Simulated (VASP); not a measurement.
# CeB2C2 (P1) in VASP: a series of runs

The runs below take CeB2C2 through single point, with PBE.

All numbers are computed with VASP 6.6.1; they aren't measurements. Logs are shortened: lines on timing, memory, paths and dates and some standing lists are left out, and cuts for length are marked.

### 1 The cell of the first run

The typed cell holds 10 atoms: a = 3.824 Å, b = 5.416 Å, c = 5.344 Å, α = 90.47°, β = 89.48°, γ = 90.45°.

### 2 Single point, PBE

The input, INCAR:

```
ALGO = Normal ; EDIFF = 1E-6
ENCUT = 600 ; GGA = PE
GGA_COMPAT = F ; ISIF = 2
ISMEAR = -1 ; LASPH = T
LCHARG = F ; LMAXMIX = 6
LREAL = F ; LWAVE = F
NBANDS = 37 ; NELM = 200
PREC = Accurate ; SIGMA = 0.15
```

The input, KPOINTS:

```
k-points
0
Gamma
  3 2 2
```

The input, POSCAR:

```
CeB2C2
1.0
   -0.0149867400      0.0171739600      3.8243231900
    5.4159069200     -0.0219983600     -0.0211779000
   -0.0219983600      5.3440673400      0.0242690200
Ce B C
2 4 4
Direct
    0.7859730000      0.7564450000      0.3118830000
    0.7853520000      0.2346820000      0.8257770000
    0.2838120000      0.8720130000      0.9455490000
    0.2840720000      0.1063720000      0.4362970000
    0.2948760000      0.5972330000      0.6772070000
    0.2932190000      0.3800610000      0.1799730000
    0.2740310000      0.9134680000      0.6370470000
    0.2809420000      0.0866940000      0.1408460000
    0.2915940000      0.4005880000      0.4539170000
    0.2722950000      0.5875530000      0.9676050000
```

Potentials or basis: VASP PAW PBE potentials, release 64 (Ce, B, C).

The run is started by

```sh
> cat potpaw_PBE.64/Ce/POTCAR potpaw_PBE.64/B/POTCAR potpaw_PBE.64/C/POTCAR > POTCAR
> mpirun -np 1 vasp_std > vasp.out
```

OUTCAR:

```text
EDIFF = 1E-6
   ENCUT = 600
   GGA = PE
   ISIF = 2
   ISMEAR = -1
   LASPH = T
   LREAL = F
   NELM = 200
   PREC = Accurate

 ion  position               nearest neighbor table
   1  0.786  0.756  0.312-
   2  0.785  0.235  0.826-
   3  0.284  0.872  0.946-  10 1.55   8 1.56   7 1.67   5 2.06
   4  0.284  0.106  0.436-   7 1.50   8 1.58   9 1.60   6 2.03
   5  0.295  0.597  0.677-  10 1.55   9 1.59   7 1.73   3 2.06
   6  0.293  0.380  0.180-   9 1.47   8 1.60  10 1.61   4 2.03
   7  0.274  0.913  0.637-   4 1.50   3 1.67   5 1.73
   8  0.281  0.087  0.141-   3 1.56   4 1.58   6 1.60
   9  0.292  0.401  0.454-   6 1.47   5 1.59   4 1.60
  10  0.272  0.588  0.968-   3 1.55   5 1.55   6 1.61

  LATTYP: Found a triclinic cell.
 ALAT       =     5.3441677226
 B/A-ratio  =     1.4179029706
 C/A-ratio  =     0.7156195903
 COS(alpha) =     0.0007724577
 COS(beta)  =     0.0090478208
 COS(gamma) =     0.6994090458

  Lattice vectors:

 A1 = (   0.0219983600,  -5.3440673400,  -0.0242690200)
 A2 = (  -5.3939085600,  -5.3220689800,  -0.0030911200)
 A3 = (   0.0149867400,  -0.0171739600,  -3.8243231900)

Analysis of symmetry for initial positions (statically):
=====================================================================
 Subroutine PRICEL returns:
 Original cell was already a primitive cell.

 Routine SETGRP: Setting up the symmetry group for a
 triclinic supercell.

 Subroutine GETGRP returns: Found  1 space group operations
 (whereof  1 operations were pure point group operations)
 out of a pool of  2 trial point group operations.

The static configuration has the point symmetry C_1 .

Analysis of symmetry for dynamics (positions and initial velocities):
=====================================================================
 Subroutine PRICEL returns:
 Original cell was already a primitive cell.

 Routine SETGRP: Setting up the symmetry group for a
 triclinic supercell.

 Subroutine GETGRP returns: Found  1 space group operations
 (whereof  1 operations were pure point group operations)
 out of a pool of  2 trial point group operations.

The dynamic configuration has the point symmetry C_1 .

 Subroutine INISYM returns: Found  1 space group operations
 (whereof  1 operations are pure point group operations),
 and found     1 'primitive' translations

----------------------------------------------------------------------------------------

                                     Primitive cell

  volume of cell :     110.6815

  direct lattice vectors                    reciprocal lattice vectors
    -0.014986740  0.017173960  3.824323190     0.001017715 -0.001183331  0.261493479
     5.415906920 -0.021998360 -0.021177900     0.184647173  0.000756812  0.000720196
    -0.021998360  5.344067340  0.024269020     0.000756812  0.187130309 -0.000837384

  length of vectors
     3.824391116  5.415993002  5.344167723     0.261498137  0.184650128  0.187133713

  position of ions in fractional coordinates (direct lattice)
     0.785973000  0.756445000  0.311883000
     0.785352000  0.234682000  0.825777000
     0.283812000  0.872013000  0.945549000
     0.284072000  0.106372000  0.436297000
     0.294876000  0.597233000  0.677207000
     0.293219000  0.380061000  0.179973000
     0.274031000  0.913468000  0.637047000
     0.280942000  0.086694000  0.140846000
     0.291594000  0.400588000  0.453917000
     0.272295000  0.587553000  0.967605000

  ion indices of the primitive-cell ions
   primitive index   ion index
                 1           1
                 2           2
                 3           3
                 4           4
                 5           5
                 6           6
                 7           7
                 8           8
                 9           9
                10          10

----------------------------------------------------------------------------------------

 KPOINTS: k-points

Automatic generation of k-mesh.
 Grid dimensions read from file:
 generate k-points for:    3    2    2

 Generating k-lattice:

  Cartesian coordinates                     Fractional coordinates (reciprocal lattice)
     0.000339238 -0.000394444  0.087164493     0.333333333  0.000000000 -0.000000000
     0.092323586  0.000378406  0.000360098    -0.000000000  0.500000000 -0.000000000
     0.000378406  0.093565154 -0.000418692    -0.000000000  0.000000000  0.500000000

  Length of vectors
     0.087166046  0.092325064  0.093566856

  Shift w.r.t. Gamma in fractional coordinates (k-lattice)
     0.000000000  0.000000000  0.000000000

 Subroutine IBZKPT returns following result:
 ===========================================

 Found      8 irreducible k-points:

 Following reciprocal coordinates:
            Coordinates               Weight
  0.000000  0.000000  0.000000      1.000000
  0.333333  0.000000  0.000000      2.000000
  0.000000  0.500000 -0.000000      1.000000
  0.333333  0.500000 -0.000000      2.000000
 -0.000000  0.000000  0.500000      1.000000
  0.333333  0.000000  0.500000      2.000000
 -0.000000  0.500000  0.500000      1.000000
  0.333333  0.500000  0.500000      2.000000
   k-points           NKPTS =      8   k-points in BZ     NKDIM =      8   number of bands    NBANDS=     37
   number of dos      NEDOS =    301   number of ions     NIONS =     10
   total plane-waves  NPLWV =  73728
   dimension x,y,z NGX =    32 NGY =   48 NGZ =   48
   dimension x,y,z NGXF=    64 NGYF=   96 NGZF=   96
   ions per type =               2   4   4
   NGX,Y,Z   is equivalent  to a cutoff of  13.91, 14.73, 14.93 a.u.
   NGXF,Y,Z  is equivalent  to a cutoff of  27.82, 29.47, 29.86 a.u.
 SYSTEM =  unknown system
   PREC   = accura    normal or accurate (medium, high low for compatibility)
   ISTART =      0    job   : 0-new  1-cont  2-samecut
   ICHARG =      2    charge: 1-file 2-atom 10-const
   ISPIN  =      1    spin polarized calculation?
   LNONCOLLINEAR =      F non collinear calculations
   LSORBIT =      F    spin-orbit coupling
   LASPH  =      T    aspherical Exc in radial PAW
   ENCUT  =  600.0 eV  44.10 Ry    6.64 a.u.   7.64 10.82 10.67*2*pi/ulx,y,z
   NELM   =    200;   NELMIN=  2; NELMDL= -5     # of ELM steps
   EDIFF  = 0.1E-05   stopping-criterion for ELM
   LREAL  =      F    real-space projection
   EDIFFG = 0.1E-04   stopping-criterion for IOM
   NSW    =      0    number of steps for IOM
   IBRION =     -1    ionic relax: 0-MD 1-quasi-New 2-CG
   NFREE  =      0    steps in history (QN), initial steepest desc. (CG)
   ISIF   =      2    stress and relaxation
   ISYM   =      2    0-nonsym 1-usesym 2-fastsym
   POTIM  = 0.5000    time-step for ionic-motion
   TEBEG  =    0.0;   TEEND  =   0.0 temperature during run
   PSTRESS=    0.0 pullay stress
   NELECT =      52.0000    total number of electrons
   NUPDOWN=      -1.0000    fix difference up-down
   EMIN   =  10.00;   EMAX   =-10.00  energy-range for DOS
   EFERMI =   0.00;   METHOD = LEGACY
   ISMEAR =    -1;   SIGMA  =   0.15  broadening in eV -4-tet -1-fermi 0-gaus
   EFERMI_NEDOS =   21; number of points for ismear=-14 and -15
   IALGO  =     38    algorithm
   IMIX   =      4    mixing-type and parameters
     AMIX     =   0.40;   BMIX     =  1.00
     AMIX_MAG =   1.60;   BMIX_MAG =  1.00
  volume/ion in A,a.u.               =      11.07        74.69
  Fermi-wavevector in a.u.,A,eV,Ry     =   1.272675  2.405008 22.037389  1.619702
  Thomas-Fermi vector in A             =   2.405541
   LORBIT       =      0    0 simple, 1 ext, 2 COOP (PROOUT), +10 PAW based schemes
   GGA     = PE    functional components
   LHFCALC =     F    Hartree Fock is set to
   AEXX    =    0.0000 exact exchange contribution
   IVDW    =     0    specifies the selected vdW correction
   LEPSILON=     F    determine dielectric tensor
   LRPA    =     F    only Hartree local field effects (RPA)
 non-spin polarized calculation
  energy-cutoff  :      600.00
  volume of cell :      110.68
 maximum number of plane-waves:      3718
 NGX is ok and might be reduce to    30
   NGX = 15   NGY = 21   NGZ = 21

 number of electron      52.0000000 magnetization

 Free energy of the ion-electron system (eV)
  ---------------------------------------------------
  ext. energy  EPLUGINS =         0.00000000
  ---------------------------------------------------
  free energy    TOTEN  =       -79.54804904 eV

  energy without entropy =      -78.78308847  energy(sigma->0) =      -79.16556875

 E-fermi :   8.1943     XC(G=0): -11.4582

 val. band max:        8.1821537901   @ k =   0.0000   0.5000  -0.0000
 cond. band min:       8.2145420045   @ k =   0.0000   0.5000  -0.0000
 fundamental gap:      0.0323882144
 Fermi energy:         8.1943145167

 k-point     1 :       0.0000    0.0000    0.0000
  band No.  band energies     occupation
      1     -26.4738      2.00000
      2     -26.3668      2.00000
      3      -9.9623      2.00000
      4      -9.9366      2.00000
      5      -9.3212      2.00000
      6      -9.1449      2.00000
[... 29 lines left out ...]
     36       8.9566      0.01234
     37       9.0156      0.00835

 k-point     2 :       0.3333    0.0000    0.0000
  band No.  band energies     occupation
      1     -26.4310      2.00000
      2     -26.3289      2.00000
      3     -10.5222      2.00000
      4      -9.7045      2.00000
      5      -9.6861      2.00000
      6      -9.6589      2.00000
[... 29 lines left out ...]
     36       8.9361      0.01414
     37       8.9474      0.01312

 k-point     3 :       0.0000    0.5000   -0.0000
  band No.  band energies     occupation
      1     -26.4379      2.00000
      2     -26.4023      2.00000
      3      -9.8266      2.00000
      4      -9.7248      2.00000
      5      -9.6341      2.00000
      6      -9.4547      2.00000
[... 29 lines left out ...]
     36       8.9104      0.01675
     37       8.9455      0.01328

 k-point     4 :       0.3333    0.5000   -0.0000
  band No.  band energies     occupation
      1     -26.3973      2.00000
      2     -26.3623      2.00000
      3     -10.1930      2.00000
      4     -10.0500      2.00000
      5      -9.4780      2.00000
      6      -9.3985      2.00000
[... 29 lines left out ...]
     36       8.8738      0.02133
     37       8.9556      0.01242

 k-point     5 :      -0.0000    0.0000    0.5000
  band No.  band energies     occupation
      1     -26.4345      2.00000
      2     -26.4055      2.00000
      3      -9.8312      2.00000
      4      -9.7506      2.00000
      5      -9.5882      2.00000
      6      -9.4893      2.00000
[... 29 lines left out ...]
     36       8.9129      0.01648
     37       8.9232      0.01539

 k-point     6 :       0.3333    0.0000    0.5000
  band No.  band energies     occupation
      1     -26.3942      2.00000
      2     -26.3652      2.00000
      3     -10.1722      2.00000
      4     -10.0621      2.00000
      5      -9.4851      2.00000
      6      -9.4300      2.00000
[... 29 lines left out ...]
     36       8.8781      0.02074
     37       8.9561      0.01238

 k-point     7 :      -0.0000    0.5000    0.5000
  band No.  band energies     occupation
      1     -26.4317      2.00000
      2     -26.4070      2.00000
      3     -10.2747      2.00000
      4     -10.2238      2.00000
      5      -9.1920      2.00000
      6      -9.1770      2.00000
[... 29 lines left out ...]
     36       8.8977      0.01822
     37       9.1127      0.00438

 k-point     8 :       0.3333    0.5000    0.5000
  band No.  band energies     occupation
      1     -26.3916      2.00000
      2     -26.3666      2.00000
      3     -10.0350      2.00000
      4     -10.0166      2.00000
      5      -9.8606      2.00000
      6      -9.8356      2.00000
[... 29 lines left out ...]
     36       8.9297      0.01475
     37       8.9459      0.01325

------------------------ aborting loop because EDIFF is reached ----------------------------------------

  FORCE on cell =-STRESS in cart. coord.  units (eV):
  Direction    XX          YY          ZZ          XY          YZ          ZX
  --------------------------------------------------------------------------------------
  -------------------------------------------------------------------------------------
  Total       -0.5505979      4.1770697     -1.8509959      0.6692613     -0.8206123      0.7519810
  in kB       -7.9702176     60.4654537    -26.7942156      9.6879366    -11.8788288     10.8853510
  external PRESSURE =       8.5670068 kB  Pullay stress =       0.0000000 kB

 VOLUME and BASIS-vectors are now :
 -----------------------------------------------------------------------------
  energy-cutoff  :      600.00
  volume of cell :      110.68
      direct lattice vectors                 reciprocal lattice vectors
    -0.014986740  0.017173960  3.824323190     0.001017715 -0.001183331  0.261493479
     5.415906920 -0.021998360 -0.021177900     0.184647173  0.000756812  0.000720196
    -0.021998360  5.344067340  0.024269020     0.000756812  0.187130309 -0.000837384

 POSITION                                       TOTAL-FORCE (eV/Angst)
 -----------------------------------------------------------------------------------
      4.07820      1.66358      2.99736        -0.747466     -0.028843     -0.052430
      1.24108      4.42133      3.01851         0.366316     -0.806745      0.035741
      4.69769      5.03877      1.08987         1.555325     -0.778073     -0.183443
      0.56225      2.33414      1.09472         0.481402      0.366626      0.123177
      3.21524      3.61097      1.13149         0.576450     -2.080952     -0.457575
      2.05002      0.95846      1.11768         1.044915     -3.451798     -0.219969
      4.92914      3.38903      1.04410        -1.816603      1.380096      0.313588
      0.46222      0.75561      1.07600        -1.155637     -0.321307      0.126984
      2.15519      2.42196      1.11768         1.372827      4.420863     -0.051533
      3.15677      5.16270      1.05238        -1.677530      1.300132      0.365460
 -----------------------------------------------------------------------------------
    total drift:                               -0.000014      0.000085      0.000043

  FREE ENERGIE OF THE ION-ELECTRON SYSTEM (eV)
  ---------------------------------------------------
  free  energy   TOTEN  =       -79.5480490380 eV

  energy  without entropy=      -78.7830884696  energy(sigma->0) =      -79.16556875
```

It took 1.8 min on 1 thread of Intel Xeon 8481C, shared host; peak memory 0.28 GiB.

What came out:

```yaml
Free_energy: -79.5480 eV
Pressure: 0.9 GPa
Largest_force: 4.629 eV/Å
Band_gap_on_the_k_mesh: zero (bands 26 and 27 overlap by 0.14 eV)
```

Forces in eV/Å, atoms in the order of the input:
```
Ce  -0.747 -0.029 -0.052
Ce   0.366 -0.807  0.036
B    1.555 -0.778 -0.183
B    0.481  0.367  0.123
B    0.576 -2.081 -0.458
B    1.045 -3.452 -0.220
C   -1.817  1.380  0.314
C   -1.156 -0.321  0.127
C    1.373  4.421 -0.052
C   -1.678  1.300  0.365
```

Levels at points of the mesh, in eV from the Fermi level:
```tsv
k point	band 21	band 22	band 23	band 24	band 25	band 26	band 27	band 28	band 29	band 30
(0.00, 0.00, 0.00)	-2.83	-2.76	-2.12	-1.57	-1.02	-0.42	0.32	0.35	0.45	0.46
(0.00, 0.50, 0.00)	-3.56	-3.01	-2.77	-2.08	-0.06	-0.01	0.02	0.05	0.43	0.43
(0.00, 0.00, 0.50)	-3.45	-3.05	-2.60	-2.52	-0.06	0.04	0.06	0.15	0.37	0.38
(0.00, 0.50, 0.50)	-3.79	-3.68	-1.99	-1.89	-0.11	0.04	0.27	0.28	0.32	0.34
```

Caveat: the k points lie up to 0.59 Å⁻¹ apart; spin-orbit coupling is left out, which moves the levels of the heavy elements; semilocal functionals describe open f shells poorly, which spoils levels, moments and volumes; forces of over 1 eV/Å act on the atoms, so gaps and moduli don't describe the material at rest. Spin polarisation is off, so any magnetic state and its effect on volume and gap are missing.

[end of part 1 of 2]

The gap in the log of VASP goes by the Fermi energy; the results here count the filled bands.